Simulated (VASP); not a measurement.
# MnH2Se2 (P-3m1) in VASP: single point with HSE06

Aim: the single point of MnH2Se2 with HSE06.

Everything below comes from runs of VASP 6.6.1. Logs are shortened: lines on timing, memory, paths and dates and some standing lists are left out, and cuts for length are marked.

**1. The crystal as given**

The structure is trigonal, space group P-3m1 (No. 164). The conventional cell has a = 4.055 Å, b = 4.055 Å, c = 5.590 Å, α = 90.00°, β = 90.00°, γ = 120.00°. Mn (site symmetry -3m) is surrounded by 6 Se at 2.66 Å. Around Se (site symmetry 3m) lie 1 H at 1.23 Å. H (site symmetry 3m) is surrounded by 1 Se at 1.23 Å.

The cell was built by a generator and needn't be a form met in nature.

**2. Single point, HSE06**

The input, POSCAR:

```
MnH2Se2
1.0
    2.0274440000      3.5116330000      0.0000000000
   -2.0274440000      3.5116330000      0.0000000000
    0.0000000000      0.0000000000      5.5895080000
Mn Se H
1 2 2
Direct
    0.0000000000      0.0000000000      0.0000000000
    0.3333000000      0.3334000000      0.2260000000
    0.6667000000      0.6666000000      0.7740000000
    0.3333000000      0.3334000000      0.4460000000
    0.6667000000      0.6666000000      0.5540000000
```

The input, INCAR.step1:

```
SYSTEM = MnH2Se2
PREC = Accurate ; ENCUT = 520
EDIFF = 1E-5 ; ISMEAR = -1
SIGMA = 0.1 ; LREAL = .False.
LASPH = .True. ; NELM = 100
ALGO = Normal ; ISIF = 2
LWAVE = .True. ; LCHARG = .False.
NBANDS = 22 ; GGA = PE
```

The input, INCAR.step2:

```
SYSTEM = MnH2Se2
PREC = Accurate ; ENCUT = 520
EDIFF = 1E-7 ; ISMEAR = -1
SIGMA = 0.1 ; LREAL = .False.
LASPH = .True. ; NELM = 100
ALGO = Normal ; ISIF = 2
LWAVE = .False. ; LCHARG = .False.
GGA = PE ; LHFCALC = .True.
HFSCREEN = 0.2079 ; PRECFOCK = Fast
NBANDS = 22 ; ISTART = 1
```

The input, KPOINTS:

```
Automatic mesh
0
Gamma
  3 3 2
  0 0 0
```

Potentials or basis: VASP PAW PBE potentials, release 64 (Mn_pv, Se, H).

On the command line:

```
$ cat potpaw_PBE.64/Mn_pv/POTCAR potpaw_PBE.64/Se/POTCAR potpaw_PBE.64/H/POTCAR > POTCAR
$ cp INCAR.step1 INCAR
$ mpirun -np 1 vasp_std > vasp.out
$ cp INCAR.step2 INCAR
$ mpirun -np 1 vasp_std > vasp.out
```

OUTCAR:

```text
SYSTEM = MnH2Se2
   PREC = Accurate
   ENCUT = 520
   EDIFF = 1E-7
   ISMEAR = -1
   LREAL = .False.
   LASPH = .True.
   NELM = 100
   ISIF = 2
   GGA = PE
   LHFCALC = .True.
   HFSCREEN = 0.2079
   PRECFOCK = Fast
   ISTART = 1

 ion  position               nearest neighbor table
   1  0.000  0.000  0.000-   3 2.66   2 2.66   3 2.66   2 2.66   3 2.66   2 2.66
   2  0.333  0.333  0.226-   4 1.23   1 2.66   1 2.66   1 2.66
   3  0.667  0.667  0.774-   5 1.23   1 2.66   1 2.66   1 2.66
   4  0.333  0.333  0.446-   2 1.23
   5  0.667  0.667  0.554-   3 1.23

  LATTYP: Found a hexagonal cell.
 ALAT       =     4.0548853868
 C/A-ratio  =     1.3784626363

  Lattice vectors:

 A1 = (   2.0274440000,  -3.5116330000,   0.0000000000)
 A2 = (   2.0274440000,   3.5116330000,   0.0000000000)
 A3 = (   0.0000000000,   0.0000000000,   5.5895080000)

Analysis of symmetry for initial positions (statically):
=====================================================================
 Subroutine PRICEL returns:
 Original cell was already a primitive cell.

 Routine SETGRP: Setting up the symmetry group for a
 hexagonal supercell.

 Subroutine GETGRP returns: Found  4 space group operations
 (whereof  4 operations were pure point group operations)
 out of a pool of 24 trial point group operations.

The static configuration has the point symmetry C_2h.

Analysis of symmetry for dynamics (positions and initial velocities):
=====================================================================
 Subroutine PRICEL returns:
 Original cell was already a primitive cell.

 Routine SETGRP: Setting up the symmetry group for a
 hexagonal supercell.

 Subroutine GETGRP returns: Found  4 space group operations
 (whereof  4 operations were pure point group operations)
 out of a pool of 24 trial point group operations.

The dynamic configuration has the point symmetry C_2h.

 Subroutine INISYM returns: Found  4 space group operations
 (whereof  4 operations are pure point group operations),
 and found     1 'primitive' translations

----------------------------------------------------------------------------------------

                                     Primitive cell

  volume of cell :      79.5906

  direct lattice vectors                    reciprocal lattice vectors
     2.027444000  3.511633000  0.000000000     0.246615936  0.142383899  0.000000000
    -2.027444000  3.511633000  0.000000000    -0.246615936  0.142383899  0.000000000
     0.000000000  0.000000000  5.589508000     0.000000000  0.000000000  0.178906623

  length of vectors
     4.054885387  4.054885387  5.589508000     0.284767615  0.284767615  0.178906623

  position of ions in fractional coordinates (direct lattice)
     0.000000000  0.000000000  0.000000000
     0.333300000  0.333400000  0.226000000
     0.666700000  0.666600000  0.774000000
     0.333300000  0.333400000  0.446000000
     0.666700000  0.666600000  0.554000000

  ion indices of the primitive-cell ions
   primitive index   ion index
                 1           1
                 2           2
                 3           3
                 4           4
                 5           5

----------------------------------------------------------------------------------------

 KPOINTS: Automatic mesh

Automatic generation of k-mesh.
 Grid dimensions read from file:
 generate k-points for:    3    3    2

 Generating k-lattice:

  Cartesian coordinates                     Fractional coordinates (reciprocal lattice)
     0.082205312  0.047461300  0.000000000     0.333333333  0.000000000  0.000000000
    -0.082205312  0.047461300  0.000000000     0.000000000  0.333333333  0.000000000
     0.000000000  0.000000000  0.089453311     0.000000000  0.000000000  0.500000000

  Length of vectors
     0.094922538  0.094922538  0.089453311

  Shift w.r.t. Gamma in fractional coordinates (k-lattice)
     0.000000000  0.000000000  0.000000000

 Subroutine IBZKPT returns following result:
 ===========================================

 Found      8 irreducible k-points:

 Following reciprocal coordinates:
            Coordinates               Weight
  0.000000  0.000000  0.000000      1.000000
  0.333333 -0.000000  0.000000      4.000000
 -0.000000  0.333333  0.000000      2.000000
 -0.333333  0.333333  0.000000      2.000000
  0.000000  0.000000  0.500000      1.000000
  0.333333 -0.000000  0.500000      4.000000
 -0.000000  0.333333  0.500000      2.000000
 -0.333333  0.333333  0.500000      2.000000
   k-points           NKPTS =      8   k-points in BZ     NKDIM =     18   number of bands    NBANDS=     22
   number of dos      NEDOS =    301   number of ions     NIONS =      5
   total plane-waves  NPLWV =  37800
   dimension x,y,z NGX =    30 NGY =   30 NGZ =   42
   dimension x,y,z NGXF=    60 NGYF=   60 NGZF=   84
   ions per type =               1   2   2
   NGX,Y,Z   is equivalent  to a cutoff of  12.30, 12.30, 12.49 a.u.
   NGXF,Y,Z  is equivalent  to a cutoff of  24.60, 24.60, 24.98 a.u.
 SYSTEM =  MnH2Se2
   PREC   = accura    normal or accurate (medium, high low for compatibility)
   ISTART =      1    job   : 0-new  1-cont  2-samecut
   ICHARG =      0    charge: 1-file 2-atom 10-const
   ISPIN  =      1    spin polarized calculation?
   LNONCOLLINEAR =      F non collinear calculations
   LSORBIT =      F    spin-orbit coupling
   LASPH  =      T    aspherical Exc in radial PAW
   ENCUT  =  520.0 eV  38.22 Ry    6.18 a.u.   7.54  7.54 10.39*2*pi/ulx,y,z
   NELM   =    100;   NELMIN=  2; NELMDL=  0     # of ELM steps
   EDIFF  = 0.1E-06   stopping-criterion for ELM
   LREAL  =      F    real-space projection
   EDIFFG = 0.1E-05   stopping-criterion for IOM
   NSW    =      0    number of steps for IOM
   IBRION =     -1    ionic relax: 0-MD 1-quasi-New 2-CG
   NFREE  =      0    steps in history (QN), initial steepest desc. (CG)
   ISIF   =      2    stress and relaxation
   ISYM   =      3    0-nonsym 1-usesym 2-fastsym
   POTIM  = 0.5000    time-step for ionic-motion
   TEBEG  =    0.0;   TEEND  =   0.0 temperature during run
   PSTRESS=    0.0 pullay stress
   NELECT =      27.0000    total number of electrons
   NUPDOWN=      -1.0000    fix difference up-down
   EMIN   =  10.00;   EMAX   =-10.00  energy-range for DOS
   EFERMI =   0.00;   METHOD = LEGACY
   ISMEAR =    -1;   SIGMA  =   0.10  broadening in eV -4-tet -1-fermi 0-gaus
   EFERMI_NEDOS =   21; number of points for ismear=-14 and -15
   IALGO  =     38    algorithm
   IMIX   =      1    mixing-type and parameters
     AMIX     =   0.40;   BMIX     =  1.00
     AMIX_MAG =   1.60;   BMIX_MAG =  1.00
  volume/ion in A,a.u.               =      15.92       107.42
  Fermi-wavevector in a.u.,A,eV,Ry     =   1.141762  2.157617 17.736831  1.303620
  Thomas-Fermi vector in A             =   2.278461
   LORBIT       =      0    0 simple, 1 ext, 2 COOP (PROOUT), +10 PAW based schemes
   GGA     = PE    functional components
   LHFCALC =     T    Hartree Fock is set to
   PRECFOCK=fast      Normal, Fast or Accurate (Low or Medium for compatibility)
   ENCUT4O =  -1.0   cutoff for four orbital integrals eV
   NKREDX  =     1    reduce k-point grid by
   NKREDY  =     1    reduce k-point grid by
   NKREDZ  =     1    reduce k-point grid by
   AEXX    =    0.2500 exact exchange contribution
   HFSCREEN=    0.2079 screening length (either q_TF or 0.3 A-1)
   HFSCREENC=   0.2079 screening length for correlation (either q_TF or 0.3 A-1)
   ENCUTFOCK=  -1.0 apply spherical cutoff to Coloumb kernel
   IVDW    =     0    specifies the selected vdW correction
   LEPSILON=     F    determine dielectric tensor
   LRPA    =     F    only Hartree local field effects (RPA)
 non-spin polarized calculation
  energy-cutoff  :      520.00
  volume of cell :       79.59
 maximum number of plane-waves:      2163
 NGX is ok and might be reduce to    30
  NGX = 16; NGY = 16; NGZ = 24

 number of electron      27.0000017 magnetization

 Free energy of the ion-electron system (eV)
  ---------------------------------------------------
  ext. energy  EPLUGINS =         0.00000000
  ---------------------------------------------------
  free energy    TOTEN  =       -25.72375599 eV

  energy without entropy =      -25.64575627  energy(sigma->0) =      -25.68475613

 E-fermi :   2.7967     XC(G=0):  -7.6962

 val. band max:        2.6775363422   @ k =   0.3333  -0.0000   0.5000
 cond. band min:       2.9816496750   @ k =  -0.3333   0.3333   0.5000
 fundamental gap:      0.3041133328
 Fermi energy:         2.7967251616

 k-point     1 :       0.0000    0.0000    0.0000
  band No.  band energies     occupation
      1     -48.6436      2.00000
      2     -48.4324      2.00000
      3     -48.0482      2.00000
      4     -13.8958      2.00000
      5     -12.3700      2.00000
      6      -5.9584      2.00000
[... 14 lines left out ...]
     21      11.0145      0.00000
     22      13.2867      0.00000

 k-point     2 :       0.3333   -0.0000    0.0000
  band No.  band energies     occupation
      1     -48.6426      2.00000
      2     -48.4337      2.00000
      3     -48.0486      2.00000
      4     -13.3819      2.00000
      5     -12.5218      2.00000
      6      -5.1111      2.00000
[... 14 lines left out ...]
     21      10.6547      0.00000
     22      11.7455      0.00000

 k-point     3 :      -0.0000    0.3333    0.0000
  band No.  band energies     occupation
      1     -48.6438      2.00000
      2     -48.4344      2.00000
      3     -48.0488      2.00000
      4     -13.3826      2.00000
      5     -12.5218      2.00000
      6      -5.1149      2.00000
[... 14 lines left out ...]
     21      10.6599      0.00000
     22      11.7441      0.00000
[... 76 lines left out ...]
 k-point     7 :      -0.0000    0.3333    0.5000
  band No.  band energies     occupation
      1     -48.6437      2.00000
      2     -48.4345      2.00000
      3     -48.0488      2.00000
      4     -13.0668      2.00000
      5     -12.8735      2.00000
      6      -4.9634      2.00000
[... 14 lines left out ...]
     21      12.3728      0.00000
     22      12.3734      0.00000

 k-point     8 :      -0.3333    0.3333    0.5000
  band No.  band energies     occupation
      1     -48.6428      2.00000
      2     -48.4349      2.00000
      3     -48.0489      2.00000
      4     -12.8319      2.00000
      5     -12.8319      2.00000
      6      -4.5114      2.00000
[... 14 lines left out ...]
     21      12.4875      0.00000
     22      12.5318      0.00000

------------------------ aborting loop because EDIFF is reached ----------------------------------------

  FORCE on cell =-STRESS in cart. coord.  units (eV):
  Direction    XX          YY          ZZ          XY          YZ          ZX
  --------------------------------------------------------------------------------------
  -------------------------------------------------------------------------------------
  Total       -4.3962788     -4.1754974     20.7539760      0.1911960      0.2556059     -0.4432070
  in kB      -88.4981612    -84.0537767    417.7825776      3.8488215      5.1454080     -8.9218653
  external PRESSURE =      81.7435466 kB  Pullay stress =       0.0000000 kB

 VOLUME and BASIS-vectors are now :
 -----------------------------------------------------------------------------
  energy-cutoff  :      520.00
  volume of cell :       79.59
      direct lattice vectors                 reciprocal lattice vectors
     2.027444000  3.511633000  0.000000000     0.246615936  0.142383899  0.000000000
    -2.027444000  3.511633000  0.000000000    -0.246615936  0.142383899  0.000000000
     0.000000000  0.000000000  5.589508000     0.000000000  0.000000000  0.178906623

 POSITION                                       TOTAL-FORCE (eV/Angst)
 -----------------------------------------------------------------------------------
      0.00000      0.00000      0.00000         0.000000      0.000000      0.000000
     -0.00020      2.34121      1.26323        -0.078565      0.045360    -10.327844
      0.00020      4.68206      4.32628         0.078565     -0.045360     10.327844
     -0.00020      2.34121      2.49292        -0.045958      0.026534      9.135038
      0.00020      4.68206      3.09659         0.045958     -0.026534     -9.135038
 -----------------------------------------------------------------------------------
    total drift:                                0.000001     -0.000001      0.000004

  FREE ENERGIE OF THE ION-ELECTRON SYSTEM (eV)
  ---------------------------------------------------
  free  energy   TOTEN  =       -25.7237559935 eV

  energy  without entropy=      -25.6457562706  energy(sigma->0) =      -25.68475613
```

Run time: 19 min. Hardware: 1 thread of Intel Xeon Platinum 8559C (Emerald Rapids), shared host; peak memory 0.29 GiB.

Results:

| Quantity | Value |
| --- | --- |
| Free energy | -25.7238 eV |
| Pressure | 8.2 GPa |
| Largest force | 10.328 eV/Å |
| Band gap on the k mesh | none (metal or under the smearing width) |

Forces on the atoms (eV/Å):
```
Mn    0.000   0.000   0.000
Se   -0.079   0.045 -10.328
Se    0.079  -0.045  10.328
H    -0.046   0.027   9.135
H     0.046  -0.027  -9.135
```

Caveat: the k mesh is coarse (spacing up to 0.60 Å⁻¹), so the values aren't converged, least of all with exact exchange; the PAW data sets were made with another functional, which shifts forces and pressure a little; the run has no spin polarisation. Spin polarisation is off, so any magnetic state and its effect on volume and gap are missing.
